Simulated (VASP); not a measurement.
A convergence study with VASP on TiB2 (AlB2 type): one setting is varied, all else stays as given below, so the limit is that of these other settings. The cell's lengths are 1 % over those of the tabulated start and one atom is moved, so it is off equilibrium.

```
CELL_PARAMETERS angstrom
      1.53015    -2.65030     0.00000
      1.53015     2.65030     0.00000
      0.00000     0.00000     3.26230
ATOMIC_POSITIONS crystal
  Ti 0.00000 0.00000 0.00000
  B  0.33333 0.66667 0.50000
  B  0.68647 0.35313 0.50000
```

Computed with PBE GGA, VASP's PBE PAW potentials (set 64) (plane waves; VASP 6.6.1). The tightest run used: 1000 eV cut-off, 13×13×11 Γ-centred mesh, first-order Methfessel-Paxton smearing of 0.10 eV, potentials Ti_sv B.

```tsv
setting	E (eV/atom)	pressure (GPa)	largest force (eV/Å)	plane waves
ENCUT = 250	-8.0864	-13.91	1.091	248
ENCUT = 300	-8.1155	-8.04	1.059	327
ENCUT = 350	-8.1237	-7.22	1.068	404
```

Question: These are the cheaper rows. Estimate the results at ENCUT = 1000, and how far the last row shown lies from them.

Answer: 
```json
[
 {"quantity": "E (eV/atom)", "tightest run": "-8.1284", "last row shown is off by": "0.0047"},
 {"quantity": "pressure (GPa)", "tightest run": "-6.53", "last row shown is off by": "-0.69"},
 {"quantity": "largest force (eV/Å)", "tightest run": "1.065", "last row shown is off by": "0.003"}
]
```

Left out are rungs that failed or repeat a setting and relaxations that didn't move; long series are thinned to 24 rows.

The compound is TiB2 in the AlB2 type structure. The cell was not relaxed at this level, it is distorted from the ideal structure.
